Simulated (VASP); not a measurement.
# KZnCl3 (Pm-3m) in VASP: single point with PBEsol

Aim: the single point of KZnCl3 with PBEsol.

Everything below comes from runs of VASP 6.6.1. Logs are shortened: lines on timing, memory, paths and dates and some standing lists are left out, and cuts for length are marked.

## (1) The cell of the first run

The structure is cubic, space group Pm-3m (No. 221). The conventional cell has a = 4.891 Å, b = 4.891 Å, c = 4.891 Å, α = 90.00°, β = 90.00°, γ = 90.00°. K (site symmetry m-3m) has 12 Cl at 3.46 Å as nearest neighbours. Zn (site symmetry m-3m) is surrounded by 6 Cl at 2.45 Å. Around Cl (site symmetry 4/mmm) lie 2 Zn at 2.45 Å.

The cell was built by a generator and needn't be a form met in nature.

## (2) Single point, PBEsol (strain hydro of +0.005)

Input file INCAR:

```
SYSTEM = KZnCl3
ALGO     = Normal         ! electronic algorithm
EDIFF    = 1E-7           ! SCF threshold, eV
ENCUT    = 520            ! plane-wave cutoff, eV
GGA      = PS             ! functional
ISIF     = 2              ! what is computed and relaxed
ISMEAR   = 0              ! smearing method
LASPH    = .TRUE.         ! aspherical terms in the spheres
LCHARG   = .FALSE.        ! write CHGCAR
LREAL    = .FALSE.        ! projectors in reciprocal space
LWAVE    = .FALSE.        ! write WAVECAR
NBANDS   = 29             ! bands
NELM     = 100            ! most SCF steps
PREC     = Accurate       ! precision mode
SIGMA    = 0.01           ! smearing width, eV
```

Input file KPOINTS:

```
k-points
0
G
  4 4 4
  0 0 0
```

Input file POSCAR:

```
KZnCl3
1.0
    4.8909608042      0.0000000000      0.0000000000
    0.0000000000      4.8909608042      0.0000000000
    0.0000000000      0.0000000000      4.8909608042
K Zn Cl
1 1 3
Direct
    0.0000000000      0.0000000000      0.0000000000
    0.5000000000      0.5000000000      0.5000000000
    0.5000000000      0.5000000000      0.0000000000
    0.5000000000      0.0000000000      0.5000000000
    0.0000000000      0.5000000000      0.5000000000
```

Potentials or basis: VASP PAW PBE potentials, release 64 (K_sv, Zn, Cl).

The run is started by

```
$ cat potpaw_PBE.64/K_sv/POTCAR potpaw_PBE.64/Zn/POTCAR potpaw_PBE.64/Cl/POTCAR > POTCAR
$ mpirun -np 1 vasp_std > vasp.out
```

OUTCAR:

```text
SYSTEM = KZnCl3
   EDIFF = 1E-7
   ENCUT = 520
   GGA = PS
   ISIF = 2
   ISMEAR = 0
   LASPH = .TRUE.
   LREAL = .FALSE.
   NELM = 100
   PREC = Accurate

 ion  position               nearest neighbor table
   1  0.000  0.000  0.000-
   2  0.500  0.500  0.500-   3 2.45   4 2.45   5 2.45   3 2.45   4 2.45   5 2.45
   3  0.500  0.500  0.000-   2 2.45   2 2.45
   4  0.500  0.000  0.500-   2 2.45   2 2.45
   5  0.000  0.500  0.500-   2 2.45   2 2.45

  LATTYP: Found a simple cubic cell.
 ALAT       =     4.8909608042

  Lattice vectors:

 A1 = (   4.8909608042,   0.0000000000,   0.0000000000)
 A2 = (   0.0000000000,   4.8909608042,   0.0000000000)
 A3 = (   0.0000000000,   0.0000000000,   4.8909608042)

Analysis of symmetry for initial positions (statically):
=====================================================================
 Subroutine PRICEL returns:
 Original cell was already a primitive cell.

 Routine SETGRP: Setting up the symmetry group for a
 simple cubic supercell.

 Subroutine GETGRP returns: Found 48 space group operations
 (whereof 48 operations were pure point group operations)
 out of a pool of 48 trial point group operations.

The static configuration has the point symmetry O_h .

Analysis of symmetry for dynamics (positions and initial velocities):
=====================================================================
 Subroutine PRICEL returns:
 Original cell was already a primitive cell.

 Routine SETGRP: Setting up the symmetry group for a
 simple cubic supercell.

 Subroutine GETGRP returns: Found 48 space group operations
 (whereof 48 operations were pure point group operations)
 out of a pool of 48 trial point group operations.

The dynamic configuration has the point symmetry O_h .

 Subroutine INISYM returns: Found 48 space group operations
 (whereof 48 operations are pure point group operations),
 and found     1 'primitive' translations

----------------------------------------------------------------------------------------

                                     Primitive cell

  volume of cell :     116.9991

  direct lattice vectors                    reciprocal lattice vectors
[... 73 lines left out ...]
   LNONCOLLINEAR =      F non collinear calculations
   LSORBIT =      F    spin-orbit coupling
   LASPH  =      T    aspherical Exc in radial PAW
   ENCUT  =  520.0 eV  38.22 Ry    6.18 a.u.   9.09  9.09  9.09*2*pi/ulx,y,z
   NELM   =    100;   NELMIN=  2; NELMDL= -5     # of ELM steps
   EDIFF  = 0.1E-06   stopping-criterion for ELM
   LREAL  =      F    real-space projection
   EDIFFG = 0.1E-05   stopping-criterion for IOM
   NSW    =      0    number of steps for IOM
   IBRION =     -1    ionic relax: 0-MD 1-quasi-New 2-CG
   NFREE  =      0    steps in history (QN), initial steepest desc. (CG)
   ISIF   =      2    stress and relaxation
   ISYM   =      2    0-nonsym 1-usesym 2-fastsym
   POTIM  = 0.5000    time-step for ionic-motion
   TEBEG  =    0.0;   TEEND  =   0.0 temperature during run
   PSTRESS=    0.0 pullay stress
   NELECT =      42.0000    total number of electrons
   NUPDOWN=      -1.0000    fix difference up-down
   EMIN   =  10.00;   EMAX   =-10.00  energy-range for DOS
   EFERMI =   0.00;   METHOD = LEGACY
   ISMEAR =     0;   SIGMA  =   0.01  broadening in eV -4-tet -1-fermi 0-gaus
   EFERMI_NEDOS =   21; number of points for ismear=-14 and -15
   IALGO  =     38    algorithm
   IMIX   =      4    mixing-type and parameters
     AMIX     =   0.40;   BMIX     =  1.00
     AMIX_MAG =   1.60;   BMIX_MAG =  1.00
  volume/ion in A,a.u.               =      23.40       157.91
  Fermi-wavevector in a.u.,A,eV,Ry     =   1.163493  2.198683 18.418421  1.353716
  Thomas-Fermi vector in A             =   2.300042
   LORBIT       =      0    0 simple, 1 ext, 2 COOP (PROOUT), +10 PAW based schemes
   GGA     = PS    functional components
   LHFCALC =     F    Hartree Fock is set to
   AEXX    =    0.0000 exact exchange contribution
   IVDW    =     0    specifies the selected vdW correction
   LEPSILON=     F    determine dielectric tensor
   LRPA    =     F    only Hartree local field effects (RPA)
 non-spin polarized calculation
 Gauss-broadening in eV      SIGMA  =   0.01
  energy-cutoff  :      520.00
  volume of cell :      117.00
 maximum number of plane-waves:      3178
   NGX = 19   NGY = 19   NGZ = 19

 number of electron      42.0000017 magnetization

 Free energy of the ion-electron system (eV)
  ---------------------------------------------------
  ext. energy  EPLUGINS =         0.00000000
  ---------------------------------------------------
  free energy    TOTEN  =       -15.76127617 eV

  energy without entropy =      -15.76127617  energy(sigma->0) =      -15.76127617

 E-fermi :   0.1246     XC(G=0):  -9.0027

 val. band max:        0.0689431606   @ k =   0.5000   0.5000   0.5000
 cond. band min:       1.5652244618   @ k =   0.0000   0.0000   0.0000
 fundamental gap:      1.4962813012
 Fermi energy:         0.1246020914

 k-point     1 :       0.0000    0.0000    0.0000
  band No.  band energies     occupation
      1     -27.6177      2.00000
      2     -13.9730      2.00000
      3     -12.9195      2.00000
      4     -12.9195      2.00000
      5     -11.1674      2.00000
      6     -11.1674      2.00000
[... 309 lines left out ...]
     28       9.1944      0.00000
     29       9.1944      0.00000

------------------------ aborting loop because EDIFF is reached ----------------------------------------

  FORCE on cell =-STRESS in cart. coord.  units (eV):
  Direction    XX          YY          ZZ          XY          YZ          ZX
  --------------------------------------------------------------------------------------
  -------------------------------------------------------------------------------------
  Total       -0.3999059     -0.3999059     -0.3999059      0.0000000      0.0000000      0.0000000
  in kB       -5.4762831     -5.4762831     -5.4762831      0.0000000      0.0000000      0.0000000
  external PRESSURE =      -5.4762831 kB  Pullay stress =       0.0000000 kB

 VOLUME and BASIS-vectors are now :
 -----------------------------------------------------------------------------
  energy-cutoff  :      520.00
  volume of cell :      117.00
      direct lattice vectors                 reciprocal lattice vectors
     4.890960804  0.000000000  0.000000000     0.204458805  0.000000000  0.000000000
     0.000000000  4.890960804  0.000000000     0.000000000  0.204458805  0.000000000
     0.000000000  0.000000000  4.890960804     0.000000000  0.000000000  0.204458805

 POSITION                                       TOTAL-FORCE (eV/Angst)
 -----------------------------------------------------------------------------------
      0.00000      0.00000      0.00000         0.000000      0.000000      0.000000
      2.44548      2.44548      2.44548         0.000000      0.000000      0.000000
      2.44548      2.44548      0.00000         0.000000      0.000000      0.000000
      2.44548      0.00000      2.44548         0.000000      0.000000      0.000000
      0.00000      2.44548      2.44548         0.000000      0.000000      0.000000
 -----------------------------------------------------------------------------------
    total drift:                                0.000000      0.000000      0.000000

  FREE ENERGIE OF THE ION-ELECTRON SYSTEM (eV)
  ---------------------------------------------------
  free  energy   TOTEN  =       -15.7612761739 eV

  energy  without entropy=      -15.7612761739  energy(sigma->0) =      -15.76127617
```

stdout:

```text
POSCAR found type information on POSCAR K ZnCl
 POSCAR found :  3 types and       5 ions
 scaLAPACK will be used
 -----------------------------------------------------------------------------
|                                                                             |
|                                                                             |
|     You enforced a specific xc type in the INCAR file but a different       |
|     I HOPE YOU KNOW WHAT YOU ARE DOING!                                     |
|                                                                             |
 -----------------------------------------------------------------------------

 LDA part: xc-table for (Slater+PW92), standard interpolation
 POSCAR, INCAR and KPOINTS ok, starting setup
 FFT: planning ... GRIDC
 FFT: planning ... GRID_SOFT
 FFT: planning ... GRID
 WAVECAR not read
 entering main loop
```

It took 25 s on 1 thread of Intel Xeon Platinum 8375C at 2.90GHz (Ice Lake), shared host; peak memory 0.21 GiB.

Results:

```yaml
Free_energy: -15.7613 eV
Pressure: -0.5 GPa
Band_gap_on_the_k_mesh: 1.50 eV, indirect (least direct gap 2.01 eV)
```

Caveat: the PAW data sets were made with another functional, which shifts forces and pressure a little. A k mesh can miss the band edges.
